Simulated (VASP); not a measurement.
A convergence study with VASP on Ni3Fe (L1_2): one setting is varied, all else stays as given below, so the limit is that of these other settings. The cell's lengths are 1 % over those of the tabulated start and one atom is moved, so it is off equilibrium.

```
CELL_PARAMETERS angstrom
      3.58550     0.00000     0.00000
      0.00000     3.58550     0.00000
      0.00000     0.00000     3.58550
ATOMIC_POSITIONS crystal
  Fe 0.00000 0.00000 0.00000
  Ni 0.00000 0.50000 0.50000
  Ni 0.50000 0.00000 0.50000
  Ni 0.51690 0.50000 0.00000
```
Starting moments (μB, in the order of the record's atoms Fe Ni Ni Ni): 3.0 0.7 0.7 0.7.

These are PBE GGA, VASP's PBE PAW potentials (set 64) (plane waves; VASP) values and carry that method's errors. The tightest run used: 1000 eV cut-off, 10×10×10 Γ-centred mesh, first-order Methfessel-Paxton smearing of 0.10 eV, potentials Fe Ni.

Problem. The settings run are ENCUT = 150; ENCUT = 200; ENCUT = 250; ENCUT = 300; ENCUT = 350; ENCUT = 400; ENCUT = 450; ENCUT = 500; ENCUT = 550; ENCUT = 600; ENCUT = 650; ENCUT = 700; ENCUT = 750; ENCUT = 800; ENCUT = 850; ENCUT = 1000. From which on does the energy per atom stay within 0.005 eV/atom of the tightest run?

Solution. From ENCUT = 400 on: it is off by 0.0013 there and by no more than 0.005 in any finer run, while ENCUT = 350 is off by 0.0060.
| setting | E (eV/atom) | pressure (GPa) | largest force (eV/Å) | moment (μB) | plane waves | difference judged (eV/atom) |
|---|---|---|---|---|---|---|
| ENCUT = 150 | -0.4895 | -652.45 | 1.238 | 0.128 | 208 | 5.7482 |
| ENCUT = 200 | -5.7239 | -120.17 | 0.187 | 4.626 | 306 | 0.5137 |
| ENCUT = 250 | -6.2070 | -19.10 | 0.408 | 4.788 | 437 | 0.0307 |
| ENCUT = 300 | -6.2478 | -6.57 | 0.416 | 4.814 | 554 | 0.0101 |
| ENCUT = 350 | -6.2437 | -6.63 | 0.416 | 4.814 | 711 | 0.0060 |
| ENCUT = 400 | -6.2390 | -6.75 | 0.418 | 4.811 | 862 | 0.0013 |
| ENCUT = 450 | -6.2380 | -6.38 | 0.418 | 4.809 | 1021 | 0.0003 |
| ENCUT = 500 | -6.2381 | -6.20 | 0.418 | 4.809 | 1189 | 0.0005 |
| ENCUT = 550 | -6.2380 | -6.23 | 0.418 | 4.809 | 1376 | 0.0004 |
| ENCUT = 600 | -6.2378 | -6.28 | 0.419 | 4.809 | 1568 | 0.0002 |
| ENCUT = 650 | -6.2377 | -6.27 | 0.419 | 4.809 | 1763 | 0.0001 |
| ENCUT = 700 | -6.2377 | -6.22 | 0.419 | 4.809 | 1960 | 0.0001 |
| ENCUT = 750 | -6.2378 | -6.20 | 0.419 | 4.809 | 2192 | 0.0001 |
| ENCUT = 800 | -6.2378 | -6.20 | 0.419 | 4.809 | 2393 | 0.0001 |
| ENCUT = 850 | -6.2377 | -6.21 | 0.419 | 4.809 | 2624 | 0.0001 |
| ENCUT = 1000 | -6.2376 | -6.21 | 0.419 | 4.809 | 3362 | 0.0000 |

Left out are rungs that failed or repeat a setting and relaxations that didn't move; long series are thinned to 24 rows.

The compound is Ni3Fe in the L1_2 structure. The cell was not relaxed at this level, it is distorted from the ideal structure. The start is ferromagnetic; other spin orders were not tried. At ENCUT = 150 the total moment all but vanishes (0.128 μB), so that row is in another magnetic state than the converged ones.
